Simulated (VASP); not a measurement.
# WSeS in VASP: single point with PBEsol+D4

Aim: the single point of WSeS with PBEsol+D4.

Everything below comes from runs of VASP 6.6.1. Logs are shortened: lines on timing, memory, paths and dates and some standing lists are left out, and cuts for length are marked.

## 1. The cell of the first run

The cell holds a sheet with vacuum, 3 atoms: a = 3.189 Å, b = 3.189 Å, c = 30.200 Å, α = 90.00°, β = 90.00°, γ = 120.00°.

## 2. Single point, PBEsol+D4

Contents of INCAR:

```
SYSTEM = WSeS
  PREC = Accurate
  ENCUT = 400
  EDIFF = 1E-6
  ISMEAR = 0
  SIGMA = 0.03
  LREAL = .FALSE.
  LASPH = .TRUE.
  NELM = 120
  ALGO = Normal
  ISIF = 2
  LWAVE = .FALSE.
  LCHARG = .FALSE.
  LDIPOL = .TRUE.
  IDIPOL = 3
  DIPOL = 0.5 0.5 0.284
  GGA = PS
  IVDW = 13
  NBANDS = 20
  GGA_COMPAT = .FALSE.
  NELMDL = -8
```

Contents of KPOINTS:

```
regular mesh
0
G
  12 12 1
  0 0 0
```

Contents of POSCAR:

```
WSeS
1.0
    3.1893636894      0.0000000000      0.0000000000
   -1.5946818447      2.7620699769      0.0000000000
    0.0000000000      0.0000000000     30.1999999990
S W Se
1 1 1
Direct
    0.6666666667      0.3333333333      0.2311690874
    0.3333333333      0.6666666667      0.2820862698
    0.6666666667      0.3333333333      0.3387313978
```

Potentials or basis: VASP PAW PBE potentials, release 64 (S, W_sv, Se).

Launch:

```console
$ cat potpaw_PBE.64/S/POTCAR potpaw_PBE.64/W_sv/POTCAR potpaw_PBE.64/Se/POTCAR > POTCAR
$ mpirun -np 1 vasp_std > vasp.out
```

OUTCAR:

```text
SYSTEM = WSeS
   PREC = Accurate
   ENCUT = 400
   EDIFF = 1E-6
   ISMEAR = 0
   LREAL = .FALSE.
   LASPH = .TRUE.
   NELM = 120
   ISIF = 2
   GGA = PS
   IVDW = 13
   NELMDL = -8

 ion  position               nearest neighbor table
   1  0.667  0.333  0.231-   2 2.40   2 2.40   2 2.40
   2  0.333  0.667  0.282-   1 2.40   1 2.40   1 2.40   3 2.51   3 2.51   3 2.51
   3  0.667  0.333  0.339-   2 2.51   2 2.51   2 2.51

  LATTYP: Found a hexagonal cell.
 ALAT       =     3.1893636894
 C/A-ratio  =     9.4689734192

  Lattice vectors:

 A1 = (   3.1893636894,   0.0000000000,   0.0000000000)
 A2 = (  -1.5946818447,   2.7620699769,   0.0000000000)
 A3 = (   0.0000000000,   0.0000000000,  30.1999999990)

Analysis of symmetry for initial positions (statically):
=====================================================================
 Subroutine PRICEL returns:
 Original cell was already a primitive cell.

 Routine SETGRP: Setting up the symmetry group for a
 hexagonal supercell.

 Subroutine GETGRP returns: Found  6 space group operations
 (whereof  6 operations were pure point group operations)
 out of a pool of 24 trial point group operations.

The static configuration has the point symmetry C_3v.

Analysis of symmetry for dynamics (positions and initial velocities):
=====================================================================
 Subroutine PRICEL returns:
 Original cell was already a primitive cell.

 Routine SETGRP: Setting up the symmetry group for a
 hexagonal supercell.

 Subroutine GETGRP returns: Found  6 space group operations
 (whereof  6 operations were pure point group operations)
 out of a pool of 24 trial point group operations.

The dynamic configuration has the point symmetry C_3v.

 Subroutine INISYM returns: Found  6 space group operations
 (whereof  6 operations are pure point group operations),
 and found     1 'primitive' translations

----------------------------------------------------------------------------------------

                                     Primitive cell

  volume of cell :     266.0392

  direct lattice vectors                    reciprocal lattice vectors
     3.189363689  0.000000000  0.000000000     0.313542166  0.181023654  0.000000000
    -1.594681845  2.762069977  0.000000000     0.000000000  0.362047308  0.000000000
     0.000000000  0.000000000 30.199999999     0.000000000  0.000000000  0.033112583

  length of vectors
     3.189363689  3.189363689 30.199999999     0.362047308  0.362047308  0.033112583

  position of ions in fractional coordinates (direct lattice)
     0.666666667  0.333333333  0.231169087
     0.333333333  0.666666667  0.282086270
     0.666666667  0.333333333  0.338731398

  ion indices of the primitive-cell ions
   primitive index   ion index
                 1           1
                 2           2
                 3           3

----------------------------------------------------------------------------------------

 KPOINTS: regular mesh

Automatic generation of k-mesh.
 Grid dimensions read from file:
 generate k-points for:   12   12    1

 Generating k-lattice:

  Cartesian coordinates                     Fractional coordinates (reciprocal lattice)
     0.026128514  0.015085305  0.000000000     0.083333333  0.000000000  0.000000000
     0.000000000  0.030170609  0.000000000     0.000000000  0.083333333  0.000000000
     0.000000000  0.000000000  0.033112583     0.000000000  0.000000000  1.000000000

  Length of vectors
     0.030170609  0.030170609  0.033112583

  Shift w.r.t. Gamma in fractional coordinates (k-lattice)
     0.000000000  0.000000000  0.000000000

 Subroutine IBZKPT returns following result:
 ===========================================

 Found     19 irreducible k-points:

 Following reciprocal coordinates:
            Coordinates               Weight
  0.000000  0.000000  0.000000      1.000000
  0.083333  0.000000  0.000000      6.000000
  0.166667  0.000000  0.000000      6.000000
  0.250000  0.000000  0.000000      6.000000
  0.333333  0.000000  0.000000      6.000000
  0.416667  0.000000  0.000000      6.000000
[... 11 lines left out ...]
  0.333333  0.250000  0.000000     12.000000
  0.333333  0.333333  0.000000      2.000000
   k-points           NKPTS =     19   k-points in BZ     NKDIM =     19   number of bands    NBANDS=     20
   number of dos      NEDOS =    301   number of ions     NIONS =      3
   total plane-waves  NPLWV = 115200
   dimension x,y,z NGX =    24 NGY =   24 NGZ =  200
   dimension x,y,z NGXF=    48 NGYF=   48 NGZF=  400
   ions per type =               1   1   1
   NGX,Y,Z   is equivalent  to a cutoff of  12.51, 12.51, 11.01 a.u.
   NGXF,Y,Z  is equivalent  to a cutoff of  25.02, 25.02, 22.02 a.u.
 SYSTEM =  WSeS
   PREC   = accura    normal or accurate (medium, high low for compatibility)
   ISTART =      0    job   : 0-new  1-cont  2-samecut
   ICHARG =      2    charge: 1-file 2-atom 10-const
   ISPIN  =      1    spin polarized calculation?
   LNONCOLLINEAR =      F non collinear calculations
   LSORBIT =      F    spin-orbit coupling
   LASPH  =      T    aspherical Exc in radial PAW
   ENCUT  =  400.0 eV  29.40 Ry    5.42 a.u.   5.20  5.20 49.25*2*pi/ulx,y,z
   NELM   =    120;   NELMIN=  2; NELMDL= -8     # of ELM steps
   EDIFF  = 0.1E-05   stopping-criterion for ELM
   LREAL  =      F    real-space projection
   EDIFFG = 0.1E-04   stopping-criterion for IOM
   NSW    =      0    number of steps for IOM
   IBRION =     -1    ionic relax: 0-MD 1-quasi-New 2-CG
   NFREE  =      0    steps in history (QN), initial steepest desc. (CG)
   ISIF   =      2    stress and relaxation
   ISYM   =      2    0-nonsym 1-usesym 2-fastsym
   POTIM  = 0.5000    time-step for ionic-motion
   TEBEG  =    0.0;   TEEND  =   0.0 temperature during run
   PSTRESS=    0.0 pullay stress
   NELECT =      26.0000    total number of electrons
   NUPDOWN=      -1.0000    fix difference up-down
   EMIN   =  10.00;   EMAX   =-10.00  energy-range for DOS
   EFERMI =   0.00;   METHOD = LEGACY
   ISMEAR =     0;   SIGMA  =   0.03  broadening in eV -4-tet -1-fermi 0-gaus
   EFERMI_NEDOS =   21; number of points for ismear=-14 and -15
   IALGO  =     38    algorithm
   IMIX   =      4    mixing-type and parameters
     AMIX     =   0.40;   BMIX     =  1.00
     AMIX_MAG =   1.60;   BMIX_MAG =  1.00
  volume/ion in A,a.u.               =      88.68       598.44
  Fermi-wavevector in a.u.,A,eV,Ry     =   0.754080  1.425004  7.736770  0.568637
  Thomas-Fermi vector in A             =   1.851666
   LORBIT       =      0    0 simple, 1 ext, 2 COOP (PROOUT), +10 PAW based schemes
   GGA     = PS    functional components
   LHFCALC =     F    Hartree Fock is set to
   AEXX    =    0.0000 exact exchange contribution
   IVDW    =    13    specifies the selected vdW correction
   LEPSILON=     F    determine dielectric tensor
   LRPA    =     F    only Hartree local field effects (RPA)
 non-spin polarized calculation
 Gauss-broadening in eV      SIGMA  =   0.03
  energy-cutoff  :      400.00
  volume of cell :      266.04
 maximum number of plane-waves:      4871
 NGX is ok and might be reduce to    24
   NGX = 11   NGY = 11   NGZ = 99

 number of electron      25.9999999 magnetization

 dipolmoment           0.000000      0.000000     -0.033225 electrons x Angstroem

 Free energy of the ion-electron system (eV)
  ---------------------------------------------------
  ext. energy  EPLUGINS =         0.00000000
  ---------------------------------------------------
  free energy    TOTEN  =       -24.20893574 eV

  energy without entropy =      -24.20893574  energy(sigma->0) =      -24.20893574

 E-fermi :  -2.6227     XC(G=0):  -2.6709

 val. band max:       -2.9343439754   @ k =   0.3333   0.3333   0.0000
 cond. band min:      -1.1283899372   @ k =   0.1667   0.1667   0.0000
 fundamental gap:      1.8059540382
 Fermi energy:        -2.6226849303

 k-point     1 :       0.0000    0.0000    0.0000
  band No.  band energies     occupation
      1     -76.8045      2.00000
      2     -41.0929      2.00000
      3     -40.8984      2.00000
      4     -40.8984      2.00000
      5     -17.9194      2.00000
      6     -16.3423      2.00000
[... 12 lines left out ...]
     19       2.2835      0.00000
     20       2.4453      0.00000

 k-point     2 :       0.0833    0.0000    0.0000
  band No.  band energies     occupation
      1     -76.8034      2.00000
      2     -41.0887      2.00000
      3     -40.9209      2.00000
      4     -40.9036      2.00000
      5     -17.8027      2.00000
      6     -16.2892      2.00000
[... 12 lines left out ...]
     19       2.4838      0.00000
     20       2.6213      0.00000

 k-point     3 :       0.1667    0.0000    0.0000
  band No.  band energies     occupation
      1     -76.8003      2.00000
      2     -41.0773      2.00000
      3     -40.9819      2.00000
      4     -40.9178      2.00000
      5     -17.4680      2.00000
      6     -16.1379      2.00000
[... 12 lines left out ...]
     19       2.9123      0.00000
     20       3.0450      0.00000

 k-point     4 :       0.2500    0.0000    0.0000
  band No.  band energies     occupation
      1     -76.7962      2.00000
      2     -41.0645      2.00000
      3     -41.0614      2.00000
      4     -40.9372      2.00000
      5     -16.9640      2.00000
      6     -15.9143      2.00000
[... 314 lines left out ...]
 k-point    18 :       0.3333    0.2500    0.0000
  band No.  band energies     occupation
      1     -76.7865      2.00000
      2     -41.1692      2.00000
      3     -41.0709      2.00000
      4     -41.0245      2.00000
      5     -15.4360      2.00000
      6     -15.2291      2.00000
[... 12 lines left out ...]
     19       4.6372      0.00000
     20       5.9577      0.00000

 k-point    19 :       0.3333    0.3333    0.0000
  band No.  band energies     occupation
      1     -76.7860      2.00000
      2     -41.1432      2.00000
      3     -41.1106      2.00000
      4     -41.0224      2.00000
      5     -15.3388      2.00000
      6     -15.1721      2.00000
[... 12 lines left out ...]
     19       4.0187      0.00000
     20       6.2426      0.00000

------------------------ aborting loop because EDIFF is reached ----------------------------------------

 vacuum level on the upper side and lower side of the slab       (xc-potential included)        -0.341         0.328

  DFT-D4 for vdW energy calculation

  Edisp (eV):   -0.55491

  FORCE on cell =-STRESS in cart. coord.  units (eV):
  Direction    XX          YY          ZZ          XY          YZ          ZX
  --------------------------------------------------------------------------------------
  -------------------------------------------------------------------------------------
  Total       0.09017     0.09017     0.12115     0.00000     0.00000     0.00000
  in kB       0.54304     0.54304     0.72959     0.00000     0.00000     0.00000
  external pressure =        0.61 kB  Pullay stress =        0.00 kB

 VOLUME and BASIS-vectors are now :
 -----------------------------------------------------------------------------
  energy-cutoff  :      400.00
  volume of cell :      266.04
      direct lattice vectors                 reciprocal lattice vectors
     3.189363689  0.000000000  0.000000000     0.313542166  0.181023654  0.000000000
    -1.594681845  2.762069977  0.000000000     0.000000000  0.362047308  0.000000000
     0.000000000  0.000000000 30.199999999     0.000000000  0.000000000  0.033112583

 POSITION                                       TOTAL-FORCE (eV/Angst)
 -----------------------------------------------------------------------------------
      1.59468      0.92069      6.98131        -0.000000      0.000000     -0.022025
     -0.00000      1.84138      8.51901         0.000000     -0.000000     -0.039104
      1.59468      0.92069     10.22969        -0.000000      0.000000      0.061130
 -----------------------------------------------------------------------------------
    total drift:                                0.000000     -0.000000     -0.000572

  FREE ENERGIE OF THE ION-ELECTRON SYSTEM (eV)
  ---------------------------------------------------
  free  energy   TOTEN  =       -24.7638474861 eV

  energy  without entropy=      -24.7638474861  energy(sigma->0) =      -24.76384749

 vacuum level on the upper side and lower side of the slab         2.146         2.829
```

Run time: 2 min. Hardware: 1 thread of Intel Xeon (Emerald Rapids), shared host; peak memory 0.36 GiB.

Results:

```yaml
Free_energy: -24.7638 eV
Largest_force: 0.061 eV/Å
Band_gap_on_the_k_mesh: 1.81 eV (least direct gap 1.91 eV)
Dispersion_energy_per_atom: -0.185 eV
```

Forces in eV/Å, atoms in the order of the input:
```
S    0.000  0.000 -0.022
W    0.000  0.000 -0.039
Se   0.000  0.000  0.061
```

Levels at points of the mesh, in eV from the valence-band top:
| k point | band 10 | band 11 | band 12 | band 13 | band 14 | band 15 | band 16 | band 17 |
| --- | --- | --- | --- | --- | --- | --- | --- | --- |
| (0.00, 0.00, 0.00) | -2.37 | -1.18 | -1.18 | -0.21 | 3.08 | 3.08 | 3.37 | 3.37 |
| (0.50, 0.00, 0.00) | -3.22 | -2.22 | -0.96 | -0.89 | 2.87 | 3.11 | 3.95 | 4.76 |

Caveat: the PAW data sets were made with another functional, which shifts forces and pressure a little; spin-orbit coupling is left out, which moves the levels of the heavy elements.
